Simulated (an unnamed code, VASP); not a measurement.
# TiRu34: VASP beside the unnamed code

Wanted: the spread between two codes on one cell, functional and k mesh. The structure shown is the end of the VASP relaxation below.

Program: the unnamed code. Level of theory: plane waves, with VASP 6.6.1 beside it; single point at PBEsol. Results are calculated unless marked as measured.

**1. Starting point**

The cell holds 35 atoms: 1 Ti and 34 Ru. Its edges and angles: a = 8.058 Å, b = 8.058 Å, c = 8.466 Å, α = 90.0°, β = 90.0°, γ = 120.0°. It derives from Ru. Nearest the centre at fractional (0.000, 0.000, 0.000): Ti1 at 0.10 Å, Ru19 at 2.62 Å, Ru23 at 2.62 Å, Ru35 at 2.65 Å, Ru20 at 2.66 Å, Ru24 at 2.66 Å, Ru13 at 2.68 Å, Ru17 at 2.68 Å.

**2. VASP: relaxation, PBEsol**

This run makes the geometry at which the two programs are then compared.

Lines of VASP's logs that name or quote its potential files are left out.

INCAR reads:

```
SYSTEM = TiRu34
PREC = Normal
ENCUT = 300
EDIFF = 1E-05
NELM = 120
ISMEAR = 1
SIGMA = 0.2
LREAL = Auto
ALGO = Fast
GGA = PS
NBANDS = 168
ISPIN = 2
MAGMOM = 0.6 0 0 0 0 0 0 0 0 0 0 0 0 0 0 0 0 0 0.6 0.6 0 0 0 0 0 0 0 0 0 0 0 0 0 0 0.6
LASPH = .TRUE.
LMAXMIX = 4
LORBIT = 11
LWAVE = .FALSE.
LCHARG = .TRUE.
KPAR = 4
NCORE = 2
IBRION = 2
NSW = 50
ISIF = 2
EDIFFG = -0.03
POTIM = 0.4
MAXMIX = 40
ISYM = 2
```

POSCAR reads:

```
TiRu34
1.0
    8.0578742847      0.0000000000      0.0000000000
   -4.0289371425      6.9783238311      0.0000000000
    0.0000000000      0.0000000000      8.4663850394
Ti Ru
1 34
Direct
    0.0000000000      0.0000000000      0.0000000000
    0.0000000000      0.0000000000      0.5000000000
    0.0000000000      0.3333333300      0.0000000000
    0.0000000000      0.3333333300      0.5000000000
    0.0000000000      0.6666666700      0.0000000000
    0.0000000000      0.6666666700      0.5000000000
    0.3333333300      0.0000000000      0.0000000000
    0.3333333300      0.0000000000      0.5000000000
    0.3333333300      0.3333333300      0.0000000000
    0.3333333300      0.3333333300      0.5000000000
    0.3333333300      0.6666666700      0.0000000000
    0.3333333300      0.6666666700      0.5000000000
    0.6666666700      0.0000000000      0.0000000000
    0.6666666700      0.0000000000      0.5000000000
    0.6666666700      0.3333333300      0.0000000000
    0.6666666700      0.3333333300      0.5000000000
    0.6666666700      0.6666666700      0.0000000000
    0.6666666700      0.6666666700      0.5000000000
    0.1111111100      0.2222222200      0.2500000000
    0.1111111100      0.2222222200      0.7500000000
    0.1111111100      0.5555555600      0.2500000000
    0.1111111100      0.5555555600      0.7500000000
    0.1111111100      0.8888888900      0.2500000000
    0.1111111100      0.8888888900      0.7500000000
    0.4444444400      0.2222222200      0.2500000000
    0.4444444400      0.2222222200      0.7500000000
    0.4444444400      0.5555555600      0.2500000000
    0.4444444400      0.5555555600      0.7500000000
    0.4444444400      0.8888888900      0.2500000000
    0.4444444400      0.8888888900      0.7500000000
    0.7777777800      0.2222222200      0.2500000000
    0.7777777800      0.2222222200      0.7500000000
    0.7777777800      0.5555555600      0.2500000000
    0.7777777800      0.5555555600      0.7500000000
    0.7777777800      0.8888888900      0.2500000000
```

KPOINTS reads:

```
Automatic mesh
0
Gamma
5 5 4
0 0 0
```

Potentials, in the order of the species: Ti and Ru (PBE family, release 64).

On the command line:

```sh
$ mpirun -np 8 vasp_std
```

Numbers of over 12 decimals in the logs are rounded to 6 here.

The log of the run:

```text
[banner, memory and clock lines left out]
running    8 mpi-ranks, on    1 nodes
[...]
|                                                                             |
|               ----> ADVICE to this user running VASP <----                  |
|                                                                             |
|     You enforced a specific xc type in the INCAR file but a different       |
|     [... a line on the potential file left out ...]
|     I HOPE YOU KNOW WHAT YOU ARE DOING!                                     |
|                                                                             |

 LDA part: xc-table for (Slater+PW92), standard interpolation
 POSCAR, INCAR and KPOINTS ok, starting setup
[...]
entering main loop
       N       E                     dE             d eps       ncg     rms          rms(c)
DAV:   1     0.123203051016E+04    0.12320E+04   -0.89503E+04 35072   0.101E+03
DAV:   2    -0.244518842763E+03   -0.14765E+04   -0.13903E+04 34880   0.271E+02
[...]
RMM:  18    -0.353275111261E+03    0.38775E-04   -0.78024E-04 45467   0.443E-02    0.678E-02
RMM:  19    -0.353275085717E+03    0.25543E-04   -0.32538E-04 43695   0.265E-02    0.384E-02
RMM:  20    -0.353275088880E+03   -0.31632E-05   -0.98136E-05 32957   0.141E-02
   1 F= -.35327509E+03 E0= -.35328371E+03  d E =-.353275E+03  mag=    -0.0002
[... from here on, the cycles between the ionic steps are left out ...]
   2 F= -.35335016E+03 E0= -.35335929E+03  d E =-.750676E-01  mag=     0.0000
   3 F= -.35335473E+03 E0= -.35336401E+03  d E =-.796437E-01  mag=    -0.0001
   4 F= -.35335488E+03 E0= -.35336413E+03  d E =-.797878E-01  mag=    -0.0000
   5 F= -.35336849E+03 E0= -.35337803E+03  d E =-.136111E-01  mag=    -0.0000
   6 F= -.35337286E+03 E0= -.35338267E+03  d E =-.179845E-01  mag=    -0.0001
   7 F= -.35337822E+03 E0= -.35338821E+03  d E =-.535541E-02  mag=     0.0001
   8 F= -.35337827E+03 E0= -.35338829E+03  d E =-.540754E-02  mag=     0.0001
   9 F= -.35337976E+03 E0= -.35338974E+03  d E =-.149047E-02  mag=    -0.0001
  10 F= -.35337992E+03 E0= -.35338989E+03  d E =-.165538E-02  mag=    -0.0002
  11 F= -.35338032E+03 E0= -.35339021E+03  d E =-.396441E-03  mag=    -0.0003
  12 F= -.35338032E+03 E0= -.35339023E+03  d E =-.398067E-03  mag=    -0.0002
[...]
reached required accuracy - stopping structural energy minimisation
```

Hardware: 8 MPI ranks of Intel Xeon 6975P-C (Granite Rapids), shared host.

From OUTCAR (step 2):

```text
  Total       -9.1282932     -8.9125945     -2.8188255     -0.1833333     -0.7491064     -1.3105568
  in kB      -30.7206600    -29.9947403     -9.4865685     -0.6169960     -2.5210673     -4.4105912
  external PRESSURE =     -23.4006563 kB  Pullay stress =       0.0000000 kB

 POSITION                                       TOTAL-FORCE (eV/Angst)
 -----------------------------------------------------------------------------------
      3.99501      6.95872      8.36924        -0.024310     -0.013611      0.002362
      4.01687      6.97145      4.23227         0.010361      0.001324      0.006467
      6.69873      2.33449      0.01130         0.003941      0.012549     -0.001695
      6.70777      2.32117      4.23333         0.008230      0.009195     -0.001635
      5.37110      4.63400      0.01130         0.012642     -0.002620     -0.001678
      5.36407      4.64852      4.23333         0.011864      0.003017     -0.001557
      2.69257      0.00533      0.00426        -0.001280     -0.009298      0.002830
      2.69833      0.01491      4.22828        -0.011937      0.006987     -0.014970
      1.35090      2.32915      0.00426        -0.008909      0.004214      0.002418
      1.36208      2.32936      4.22827        -0.000208     -0.013439     -0.014899
      0.00163      4.65315      0.01392         0.003385      0.002278     -0.007163
      0.00328      4.65410      4.22830         0.002644      0.002317     -0.004010
      1.34580      6.96384      0.00713        -0.016683     -0.004106      0.004154
      1.36157      6.96296      4.25252         0.003279      0.002556     -0.008634
[...]
-----------------------------------------------------------------------------------
    total drift:                                0.121447      0.061929     -0.466513

  FREE ENERGIE OF THE ION-ELECTRON SYSTEM (eV)
  ---------------------------------------------------
  free  energy   TOTEN  =      -353.3803221893 eV

  energy  without entropy=     -353.4100367865  energy(sigma->0) =     -353.39022706

 reached required accuracy - stopping structural energy minimisation

 magnetization (x)
# of ion       s       p       d       tot
------------------------------------------
    1       -0.000  -0.000  -0.000  -0.000
    2       -0.000  -0.000   0.000   0.000
    3       -0.000  -0.000  -0.000  -0.000
    4       -0.000  -0.000   0.000   0.000
    5       -0.000  -0.000  -0.000  -0.000
    6        0.000  -0.000  -0.000  -0.000
    7       -0.000  -0.000  -0.000  -0.000
    8        0.000   0.000   0.000   0.000
    9       -0.000  -0.000  -0.000  -0.000
   10       -0.000  -0.000  -0.000  -0.000
   11       -0.000  -0.000  -0.000  -0.000
   12        0.000   0.000   0.000   0.000
   13       -0.000  -0.000  -0.000  -0.000
[...]
--------------------------------------------------
tot         -0.000  -0.000  -0.000  -0.000

[... 1 further part left out ...]
```

The PAW data sets were made with PBE, which is usual practice but a small mismatch for other functionals. The data set Ti keeps the semicore shell frozen, which is cheaper and a little less accurate.

(Part 1 of 2 ends here.)

[Lines on the potential files, build, host, timing and source positions are cut from VASP's logs without a mark.]

[Logs are printed without paths, hosts, clocks, repeated set-up lines and the standing remarks that a program may print on its own settings, such as how far it seeks lower states.]

[Hosts, paths, dates, database ids (printed as entryN), source tags and the programs' standing remarks are cut or masked in the printed files.]
